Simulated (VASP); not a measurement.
## CrIF: single point with PBE

CrIF:

```
Cr I F
1.0
     4.25152    0.06582    0.06542
     0.06582    4.14449   -0.00457
     0.11192   -0.00782    7.61452
Cr I F
2 2 2
Direct
  0.24367 0.21434 0.16960
  0.78784 0.74104 0.84293
  0.23127 0.23130 0.65910
  0.73441 0.76345 0.35827
  0.74263 0.23437 0.04681
  0.29473 0.71557 0.02328
```

The cell was built by a generator and needn't be a form met in nature.

```yaml
Program: VASP 6.6.1
Task: single point
Functional: PBE
Potentials_or_basis: VASP PAW PBE potentials, release 64 (Cr_pv, I, F)
Cutoff: 520 eV
k_mesh: 4 × 4 × 3
Occupations: fermi-dirac, width 0.1 eV
Spin: no spin polarisation
```

| Quantity | Value |
| --- | --- |
| Pressure | -9.5 GPa |
| Largest force | 1.451 eV/Å |
| Band gap on the k mesh | none (metal or under the smearing width) |

Forces in eV/Å, atoms in the order of the input:
```
Cr   0.222 -0.325 -0.579
Cr   0.487  0.077  0.235
I   -0.633  0.074  1.304
I    0.173  0.102 -0.446
F    0.064 -0.094 -0.432
F   -0.313  0.165 -0.082
```

Stress tensor (GPa, compression positive):
```
-12.88  -0.09   1.84
 -0.09 -10.98   0.96
  1.84   0.96  -4.74
```

Levels at points of the mesh, in eV from the Fermi level:
| k point | band 22 | band 23 | band 24 | band 25 | band 26 | band 27 | band 28 | band 29 | band 30 | band 31 |
| --- | --- | --- | --- | --- | --- | --- | --- | --- | --- | --- |
| (0.00, 0.00, 0.00) | -1.53 | -0.42 | -0.39 | -0.27 | -0.15 | -0.03 | 0.25 | 0.36 | 0.40 | 0.52 |
| (0.50, 0.00, 0.00) | -1.83 | -0.28 | -0.20 | -0.15 | -0.10 | 0.00 | 0.12 | 0.18 | 0.28 | 0.37 |
| (0.00, 0.50, 0.00) | -1.90 | -0.23 | -0.17 | -0.13 | -0.09 | -0.01 | 0.04 | 0.20 | 0.25 | 0.27 |
| (0.50, 0.50, 0.00) | -2.42 | -0.31 | -0.13 | 0.02 | 0.04 | 0.14 | 0.16 | 0.25 | 0.42 | 0.49 |

Run time: 100 s on 1 thread of Intel(R) Xeon(R) Platinum 8488C (Sapphire Rapids) (shared host), peak memory 0.3 GiB.

Caveat: the k mesh is coarse (spacing up to 0.38 Å⁻¹), so the values aren't converged; the run has no spin polarisation; semilocal functionals often make such compounds metallic where correlation or magnetic order opens a gap, which also shifts bond lengths; forces of over 1 eV/Å show positions far from the minimum, so gaps and moduli don't describe the material at rest. With open d or f shells a metallic result of PBE can be an artefact of self-interaction; +U or a hybrid may open a gap.
